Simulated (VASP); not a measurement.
These are PBE GGA, VASP's PBE PAW potentials (set 64) (plane waves; VASP 6.6.1) values and carry that method's errors.

The input files of a VASP run:

**KPOINTS**
```
Automatic mesh
0
Gamma
4 4 4
0 0 0
```

File POSCAR:
```
Li
1
   -1.6809630000     1.6809630000     1.6809630000
    1.6809630000    -1.6809630000     1.6809630000
    1.6809630000     1.6809630000    -1.6809630000
Li
1
Direct
  0.0000000000   0.0000000000   0.0000000000
```

INCAR:
```
# general
SYSTEM = Li
PREC   = Accurate
ENCUT  = 400
LREAL  = .FALSE.
LASPH  = .TRUE.

# electronic loop
EDIFF  = 1E-6
NELM   = 100
ALGO   = Normal

# smearing
ISMEAR = 0
SIGMA  = 0.136

# functional
GGA    = PE

# ions
ISIF   = 2

# output
LWAVE  = .FALSE.
LCHARG = .FALSE.
```

POTCAR, in this order: Li_sv (PBE.64 set). Program: vasp_std.

Output of the run:

OSZICAR:
```
       N       E                     dE             d eps       ncg     rms          rms(c)
DAV:   1     0.303157626525E+00    0.30316E+00   -0.59700E+02    85   0.336E+02
DAV:   2    -0.172345689361E+01   -0.20266E+01   -0.20265E+01   110   0.586E+01
DAV:   3    -0.178072697265E+01   -0.57270E-01   -0.57270E-01   110   0.571E+00
DAV:   4    -0.178124754189E+01   -0.52057E-03   -0.52057E-03   100   0.737E-01
DAV:   5    -0.178125046760E+01   -0.29257E-05   -0.29257E-05    95   0.460E-02    0.456E-01
DAV:   6    -0.177798882007E+01    0.32616E-02   -0.50290E-04   115   0.166E-01    0.253E-01
DAV:   7    -0.177748749694E+01    0.50132E-03   -0.15758E-03   150   0.277E-01    0.327E-02
DAV:   8    -0.177744929018E+01    0.38207E-04   -0.26503E-05   100   0.584E-02    0.136E-02
DAV:   9    -0.177746970519E+01   -0.20415E-04   -0.43888E-06   110   0.249E-02    0.872E-04
DAV:  10    -0.177747197985E+01   -0.22747E-05   -0.24952E-07    40   0.617E-03    0.238E-04
DAV:  11    -0.177747188925E+01    0.90608E-07   -0.77210E-08    40   0.287E-03
   1 F= -.17774719E+01 E0= -.17627157E+01  d E =-.295123E-01
```

**OUTCAR**
```
------------------------ aborting loop because EDIFF is reached ----------------------------------------
  FORCE on cell =-STRESS in cart. coord.  units (eV):
  Direction    XX          YY          ZZ          XY          YZ          ZX
  --------------------------------------------------------------------------------------
  Total       -0.2591655     -0.2591655     -0.2591655      0.0000000      0.0000000     -0.0000000
  in kB      -21.8551287    -21.8551287    -21.8551287      0.0000000      0.0000000     -0.0000000
  external PRESSURE =     -21.8551287 kB  Pullay stress =       0.0000000 kB
  volume of cell :       19.00
      direct lattice vectors                 reciprocal lattice vectors
    -1.680963000  1.680963000  1.680963000     0.000000000  0.297448546  0.297448546
     1.680963000 -1.680963000  1.680963000     0.297448546  0.000000000  0.297448546
     1.680963000  1.680963000 -1.680963000     0.297448546  0.297448546  0.000000000
 POSITION                                       TOTAL-FORCE (eV/Angst)
 -----------------------------------------------------------------------------------
      0.00000      0.00000      0.00000        -0.000000      0.000000     -0.000000
 -----------------------------------------------------------------------------------
    total drift:                                0.000000     -0.000000      0.000000
  FREE ENERGIE OF THE ION-ELECTRON SYSTEM (eV)
  ---------------------------------------------------
  free  energy   TOTEN  =        -1.7774718892 eV

  energy  without entropy=       -1.7479595813  energy(sigma->0) =       -1.76271574
```
(Selected blocks of OUTCAR.)

At this cut-off the stress carries a Pulay error, which pulls relaxed volumes low. The negative pressure is an artefact of the low cut-off and coarse k-mesh: this cell is smaller than PBE's equilibrium one for bcc Li, so a converged run would give a positive pressure.

The structure is bcc Li from a computed database's entry, with the cell scaled; how it stands against other phases isn't given here. The cell was not relaxed at this level. The k-mesh is coarse (spacing up to 0.66 per Å, 2π included), so the numbers may not be converged in it. The run is one of a series of settings (KPOINTS 4×4×4 Γ-centred mesh against the base run), some of them coarse on purpose.
